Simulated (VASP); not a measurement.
Level of theory: PBE GGA, VASP's PBE PAW potentials (set 64) (plane waves; VASP 6.6.1).

A VASP calculation is set up with these files.

### POSCAR
```
Cr2O3
1
    2.4408240000     1.4092100000     4.3946810000
   -2.4408240000     1.4092100000     4.3946810000
    0.0000000000    -2.8184220000     4.3946810000
Cr O
4 6
Direct
  0.3498500000   0.3498500000   0.3498500000
  0.6501500000   0.6501500000   0.6501500000
  0.1501500000   0.1501500000   0.1501500000
  0.8498500000   0.8498500000   0.8498500000
  0.5516950000   0.2500000000   0.9483050000
  0.4483050000   0.7500000000   0.0516950000
  0.9483050000   0.5516950000   0.2500000000
  0.0516950000   0.4483050000   0.7500000000
  0.2500000000   0.9483050000   0.5516950000
  0.7500000000   0.0516950000   0.4483050000
```

File KPOINTS:
```
Automatic mesh
0
Gamma
4 4 4
0.5 0.5 0.5
```

**INCAR**
```
LWAVE = .False.
NELM = 100
LORBIT = 11   # lm-projected
EDIFF = 1E-6   # SCF stop (eV)
ISPIN = 2
LMAXMIX = 4   # l cut-off of mixed one-centre charges
EDIFFG = -0.01   # ionic stop
ISIF = 3
LREAL = .False.   # projection in real space or not
SIGMA = 0.5   # width (eV)
IBRION = 2   # conjugate gradients
ALGO = Normal   # blocked Davidson
LASPH = .True.
ENCUT = 280   # plane-wave cut-off (eV)
NSW = 50
SYSTEM = Cr2O3
ISMEAR = 1
LCHARG = .False.
GGA = PE   # PBE
PREC = Accurate
```

POTCAR, in this order: Cr_pv O (PBE.64 set). Program: vasp_std. The INCAR's line for the spin-polarised start is left out here.

The resulting files:

**OSZICAR**
```
...
       N       E                     dE             d eps       ncg     rms          rms(c)
DAV:   1    -0.886352005187E+02    0.27617E-01   -0.39417E+00  2984   0.242E+01    0.988E-01
DAV:   2    -0.886755145516E+02   -0.40314E-01   -0.39593E-01  2240   0.366E+00    0.678E-01
DAV:   3    -0.886776675668E+02   -0.21530E-02   -0.93314E-03  2920   0.579E-01    0.321E-01
DAV:   4    -0.886771572997E+02    0.51027E-03   -0.89482E-04  3168   0.219E-01    0.211E-01
DAV:   5    -0.886771262720E+02    0.31028E-04   -0.50082E-04  3216   0.151E-01    0.122E-01
DAV:   6    -0.886771447014E+02   -0.18429E-04   -0.60325E-05  2496   0.506E-02    0.797E-02
DAV:   7    -0.886771503694E+02   -0.56680E-05   -0.12890E-05  2432   0.267E-02    0.270E-02
DAV:   8    -0.886771509603E+02   -0.59090E-06   -0.14018E-06  1304   0.796E-03
   7 F= -.88677151E+02 E0= -.88707417E+02  d E =-.375352E-01  mag=    11.8729
       N       E                     dE             d eps       ncg     rms          rms(c)
DAV:   1    -0.887228967334E+02   -0.45746E-01   -0.20008E+00  2240   0.929E+00    0.227E+00
DAV:   2    -0.886865820233E+02    0.36315E-01   -0.11624E-01  2272   0.303E+00    0.126E+00
DAV:   3    -0.886810672119E+02    0.55148E-02   -0.14639E-02  2600   0.836E-01    0.723E-01
DAV:   4    -0.886791854832E+02    0.18817E-02   -0.82624E-03  2936   0.480E-01    0.461E-01
DAV:   5    -0.886790712852E+02    0.11420E-03   -0.60467E-04  2808   0.141E-01    0.239E-01
DAV:   6    -0.886790093851E+02    0.61900E-04   -0.13781E-04  2504   0.750E-02    0.185E-01
DAV:   7    -0.886789834418E+02    0.25943E-04   -0.75972E-05  2872   0.470E-02    0.491E-02
DAV:   8    -0.886789832082E+02    0.23358E-06   -0.10506E-05  2672   0.252E-02    0.272E-02
DAV:   9    -0.886789833493E+02   -0.14102E-06   -0.16321E-06  1256   0.773E-03
   8 F= -.88678983E+02 E0= -.88713508E+02  d E =-.183239E-02  mag=    11.9186
       N       E                     dE             d eps       ncg     rms          rms(c)
DAV:   1    -0.886899553494E+02   -0.10972E-01   -0.37655E-01  2240   0.401E+00    0.982E-01
DAV:   2    -0.886831283029E+02    0.68270E-02   -0.21529E-02  2272   0.129E+00    0.536E-01
DAV:   3    -0.886821028086E+02    0.10255E-02   -0.27843E-03  2600   0.360E-01    0.311E-01
DAV:   4    -0.886817659286E+02    0.33688E-03   -0.14982E-03  2928   0.206E-01    0.200E-01
DAV:   5    -0.886817483132E+02    0.17615E-04   -0.10976E-04  2792   0.591E-02    0.103E-01
DAV:   6    -0.886817382754E+02    0.10038E-04   -0.25008E-05  2520   0.321E-02    0.803E-02
DAV:   7    -0.886817352980E+02    0.29774E-05   -0.13951E-05  2752   0.204E-02    0.209E-02
DAV:   8    -0.886817351123E+02    0.18572E-06   -0.16054E-06  1496   0.104E-02
   9 F= -.88681735E+02 E0= -.88714530E+02  d E =-.458415E-02  mag=    11.9004
       N       E                     dE             d eps       ncg     rms          rms(c)
DAV:   1    -0.886983391257E+02   -0.16604E-01   -0.86333E-01  2240   0.573E+00    0.129E+00
DAV:   2    -0.886852388912E+02    0.13100E-01   -0.42792E-02  2272   0.175E+00    0.736E-01
DAV:   3    -0.886831611626E+02    0.20777E-02   -0.54007E-03  2480   0.480E-01    0.403E-01
DAV:   4    -0.886824443885E+02    0.71677E-03   -0.30742E-03  2944   0.294E-01    0.297E-01
DAV:   5    -0.886824238296E+02    0.20559E-04   -0.19417E-04  2728   0.838E-02    0.155E-01
DAV:   6    -0.886824068235E+02    0.17006E-04   -0.37666E-05  2632   0.387E-02    0.123E-01
DAV:   7    -0.886824014114E+02    0.54121E-05   -0.25919E-05  2712   0.306E-02    0.329E-02
DAV:   8    -0.886824013108E+02    0.10060E-06   -0.26144E-06  1768   0.136E-02
  10 F= -.88682401E+02 E0= -.88714225E+02  d E =-.666199E-03  mag=    11.8839
       N       E                     dE             d eps       ncg     rms          rms(c)
DAV:   1    -0.886862969624E+02   -0.38956E-02   -0.16040E-01  2240   0.248E+00    0.557E-01
DAV:   2    -0.886838605747E+02    0.24364E-02   -0.80247E-03  2256   0.763E-01    0.321E-01
DAV:   3    -0.886834647339E+02    0.39584E-03   -0.98085E-04  2472   0.205E-01    0.175E-01
DAV:   4    -0.886833217910E+02    0.14294E-03   -0.59305E-04  2944   0.128E-01    0.130E-01
DAV:   5    -0.886833168702E+02    0.49208E-05   -0.37373E-05  2728   0.371E-02    0.675E-02
DAV:   6    -0.886833127252E+02    0.41450E-05   -0.75523E-06  2344   0.170E-02    0.535E-02
DAV:   7    -0.886833106540E+02    0.20712E-05   -0.46760E-06  2112   0.134E-02    0.148E-02
DAV:   8    -0.886833106784E+02   -0.24404E-07   -0.62033E-07  1152   0.668E-03
  11 F= -.88683311E+02 E0= -.88715579E+02  d E =-.157557E-02  mag=    11.8914
       N       E                     dE             d eps       ncg     rms          rms(c)
DAV:   1    -0.886819745830E+02    0.13361E-02   -0.99387E-02  3296   0.505E+00    0.212E-01
DAV:   2    -0.886836186226E+02   -0.16440E-02   -0.16147E-02  2240   0.666E-01    0.133E-01
DAV:   3    -0.886837505270E+02   -0.13190E-03   -0.44418E-04  2520   0.125E-01    0.508E-02
DAV:   4    -0.886837417404E+02    0.87867E-05   -0.35711E-05  3248   0.433E-02    0.346E-02
DAV:   5    -0.886837440271E+02   -0.22867E-05   -0.98127E-06  2800   0.213E-02    0.219E-02
DAV:   6    -0.886837451360E+02   -0.11090E-05   -0.97178E-07  1208   0.733E-03    0.130E-02
DAV:   7    -0.886837457484E+02   -0.61232E-06   -0.47005E-07  1136   0.432E-03
  12 F= -.88683746E+02 E0= -.88716492E+02  d E =-.435070E-03  mag=    11.8991
       N       E                     dE             d eps       ncg     rms          rms(c)
DAV:   1    -0.886827921048E+02    0.95303E-03   -0.57372E-02  3296   0.384E+00    0.161E-01
DAV:   2    -0.886837438290E+02   -0.95172E-03   -0.93500E-03  2240   0.507E-01    0.101E-01
DAV:   3    -0.886838200136E+02   -0.76185E-04   -0.25699E-04  2544   0.952E-02    0.383E-02
DAV:   4    -0.886838151111E+02    0.49025E-05   -0.21392E-05  3272   0.329E-02    0.280E-02
DAV:   5    -0.886838164127E+02   -0.13016E-05   -0.46885E-06  2232   0.152E-02    0.176E-02
DAV:   6    -0.886838171774E+02   -0.76473E-06   -0.75569E-07  1152   0.584E-03
  13 F= -.88683817E+02 E0= -.88716908E+02  d E =-.506499E-03  mag=    11.9046
       N       E                     dE             d eps       ncg     rms          rms(c)
DAV:   1    -0.886838211483E+02   -0.47357E-05   -0.11273E-01  2712   0.337E+00    0.329E-01
DAV:   2    -0.886840521961E+02   -0.23105E-03   -0.99871E-03  2256   0.691E-01    0.129E-01
DAV:   3    -0.886839356155E+02    0.11658E-03   -0.61867E-04  2568   0.153E-01    0.747E-02
DAV:   4    -0.886839211389E+02    0.14477E-04   -0.12013E-04  2464   0.682E-02    0.397E-02
DAV:   5    -0.886839220558E+02   -0.91693E-06   -0.13552E-05  2808   0.215E-02    0.238E-02
DAV:   6    -0.886839214847E+02    0.57111E-06   -0.14060E-06  1208   0.711E-03
  14 F= -.88683921E+02 E0= -.88718195E+02  d E =-.104307E-03  mag=    11.9193
       N       E                     dE             d eps       ncg     rms          rms(c)
DAV:   1    -0.886839428132E+02   -0.20757E-04   -0.12403E-02  2736   0.111E+00    0.109E-01
DAV:   2    -0.886839672940E+02   -0.24481E-04   -0.10820E-03  2264   0.228E-01    0.428E-02
DAV:   3    -0.886839549948E+02    0.12299E-04   -0.67361E-05  2568   0.504E-02    0.250E-02
DAV:   4    -0.886839532477E+02    0.17472E-05   -0.12599E-05  2384   0.226E-02    0.108E-02
DAV:   5    -0.886839535307E+02   -0.28302E-06   -0.13016E-06  1256   0.711E-03
  15 F= -.88683954E+02 E0= -.88717842E+02  d E =-.136353E-03  mag=    11.9146
       N       E                     dE             d eps       ncg     rms          rms(c)
DAV:   1    -0.886839303304E+02    0.22917E-04   -0.23917E-02  2328   0.123E+00    0.103E-01
DAV:   2    -0.886840092418E+02   -0.78911E-04   -0.13408E-03  2240   0.253E-01    0.401E-02
DAV:   3    -0.886839982958E+02    0.10946E-04   -0.51081E-05  2584   0.442E-02    0.243E-02
DAV:   4    -0.886839952848E+02    0.30110E-05   -0.14076E-05  2392   0.245E-02    0.102E-02
DAV:   5    -0.886839956034E+02   -0.31857E-06   -0.10652E-06  1120   0.646E-03
  16 F= -.88683996E+02 E0= -.88717892E+02  d E =-.420727E-04  mag=    11.9141
```

### OUTCAR
```
------------------------ aborting loop because EDIFF is reached ----------------------------------------
  FORCE on cell =-STRESS in cart. coord.  units (eV):
  Direction    XX          YY          ZZ          XY          YZ          ZX
  --------------------------------------------------------------------------------------
  Total        0.0462222      0.0462223      0.0913547     -0.0000000     -0.0000000      0.0000000
  in kB        0.8881551      0.8881554      1.7553695     -0.0000000     -0.0000003      0.0000000
  external PRESSURE =       1.1772267 kB  Pullay stress =       0.0000000 kB
  volume of cell :       83.38
      direct lattice vectors                 reciprocal lattice vectors
     2.385464673  1.377248299  4.229958677     0.209602769  0.121014192  0.078802994
    -2.385464673  1.377248299  4.229958677    -0.209602769  0.121014192  0.078802994
     0.000000000 -2.754498477  4.229958653     0.000000000 -0.242028386  0.078802941
 POSITION                                       TOTAL-FORCE (eV/Angst)
 -----------------------------------------------------------------------------------
      0.00000     -0.00000      4.46096         0.000000     -0.000000      0.007526
      0.00000     -0.00000      8.22892         0.000000      0.000000     -0.007526
      0.00000     -0.00000      1.88398         0.000000      0.000000     -0.007526
      0.00000     -0.00000     10.80590         0.000000     -0.000000      0.007526
      0.72470     -1.49928      7.40243         0.002907      0.005036      0.000000
     -0.72470      1.49927      5.28745        -0.002907     -0.005036     -0.000000
      0.93606      1.37725      7.40243        -0.005815      0.000000     -0.000000
     -0.93606     -1.37725      5.28745         0.005815      0.000000     -0.000000
     -1.66076      0.12202      7.40243         0.002907     -0.005036     -0.000000
      1.66076     -0.12203      5.28745        -0.002907      0.005036      0.000000
 -----------------------------------------------------------------------------------
    total drift:                               -0.000000     -0.000000     -0.000000
  FREE ENERGIE OF THE ION-ELECTRON SYSTEM (eV)
  ---------------------------------------------------
  free  energy   TOTEN  =       -88.6839956034 eV

  energy  without entropy=      -88.7856851486  energy(sigma->0) =      -88.71789212

 total charge

# of ion       s       p       d       tot
------------------------------------------
    1        0.351   6.475   4.298  11.123
    2        0.351   6.475   4.298  11.123
    3        0.351   6.475   4.298  11.123
    4        0.351   6.475   4.298  11.123
    5        1.674   3.673   0.000   5.347
    6        1.674   3.673   0.000   5.347
    7        1.674   3.673   0.000   5.347
    8        1.674   3.673   0.000   5.347
    9        1.674   3.673   0.000   5.347
   10        1.674   3.673   0.000   5.347
--------------------------------------------------
tot         11.446  47.937  17.193  76.576

 magnetization (x)

# of ion       s       p       d       tot
------------------------------------------
    1        0.028   0.042   2.735   2.805
    2        0.028   0.042   2.735   2.805
    3        0.028   0.042   2.735   2.805
    4        0.028   0.042   2.735   2.805
    5       -0.001   0.030   0.000   0.029
    6       -0.001   0.030   0.000   0.029
    7       -0.001   0.030   0.000   0.029
    8       -0.001   0.030   0.000   0.029
    9       -0.001   0.030   0.000   0.029
   10       -0.001   0.030   0.000   0.029
--------------------------------------------------
tot          0.107   0.347  10.942  11.395

 reached required accuracy - stopping structural energy minimisation
```
(Selected blocks of OUTCAR.)

File CONTCAR:
```
Cr2O3
   1.00000000000000
     2.3854646726000119    1.3772482987906371    4.2299586767680060
    -2.3854646726000119    1.3772482987906371    4.2299586767680060
     0.0000000000000000   -2.7544984768964684    4.2299586528614102
  Cr              O
     4     6
Direct
     0.3515367518123487    0.3515367518123487    0.3515367517003810
     0.6484632481876511    0.6484632481876511    0.6484632482996192
     0.1484632481876513    0.1484632481876513    0.1484632482996190
     0.8515367518123489    0.8515367518123489    0.8515367517003808
     0.5537996359912936    0.2499999999691677    0.9462003640747784
     0.4462003640087066    0.7500000000308321    0.0537996359252216
     0.9462003639778742    0.5537996360221258    0.2500000000000000
     0.0537996360221258    0.4462003639778742    0.7500000000000000
     0.2500000000308323    0.9462003640087064    0.5537996359252216
     0.7499999999691679    0.0537996359912936    0.4462003640747783
```

OUTCAR:
```
 val. band max:        9.7820117107   @ k =   0.1250   0.1250   0.1250

 cond. band min:       9.9743405659   @ k =  -0.1250   0.3750   0.1250


 Fermi energy:         9.8001576673

 spin component 1

 k-point     1 :       0.1250    0.1250    0.1250
  band No.  band energies     occupation
      1     -35.3660      1.00000
      2     -35.3136      1.00000
      3     -35.3136      1.00000
      4     -35.2862      1.00000
      5     -35.2734      1.00000
      6     -35.2734      1.00000
      7     -35.1404      1.00000
      8     -35.1404      1.00000
      9     -35.1153      1.00000
     10     -35.1153      1.00000
     11     -35.0604      1.00000
     12     -35.0509      1.00000
     13     -12.4909      1.00000
     14     -10.6358      1.00000
     15     -10.6358      1.00000
     16     -10.3663      1.00000
     17     -10.3172      1.00000
     18     -10.3172      1.00000
     19       0.4492      1.00000
     20       1.1476      1.00000
     21       1.1476      1.00000
     22       1.5847      1.00000
     23       1.5847      1.00000
     24       1.6454      1.00000
     25       2.3762      1.00000
     26       2.3762      1.00000
     27       2.4971      1.00000
     28       3.0660      1.00000
     29       3.0660      1.00000
     30       3.7581      1.00000
     31       4.4563      1.00000
     32       4.4563      1.00000
     33       4.7479      1.00000
     34       5.6268      1.00000
     35       5.6908      1.00000
     36       5.6908      1.00000
     37       7.6053      1.00000
     38       7.8499      1.00000
     39       7.8499      1.00000
     40       8.3423      1.00015
     41       8.3423      1.00015
     42       8.3997      1.00027
     43       8.4831      1.00062
     44       8.4831      1.00062
     45       9.4157      0.98168
     46       9.5084      0.91245
     47       9.5084      0.91245
     48       9.7820      0.53069
     49      11.4472     -0.00002
...
```

At this cut-off the stress carries a Pulay error, which pulls relaxed volumes low. Energy and stress use the plane-wave basis of the starting cell. The run has a spin-polarised start. Other spin orders were not tried in this run. The Cr moments end parallel, while Cr2O3's ground state is antiferromagnetic: energy, cell and band edges here belong to the ferromagnetic order. The smearing of 0.5 eV is too wide for an insulator and leaves states at the band edges partly filled.

The structure comes from a computed database's Cr2O3 entry; how it stands against other phases isn't given here. This run relaxes it. Symmetry was kept, so distortions that lower it aren't found. The run is one of a series of settings (EDIFFG = -0.01, ENCUT = 280, IBRION = 2, ISIF = 3, ISMEAR = 1, NSW = 50, SIGMA = 0.5, KPOINTS 4×4×4 Γ-centred mesh shifted by (0.5, 0.5, 0.5) against the base run), some of them coarse on purpose.
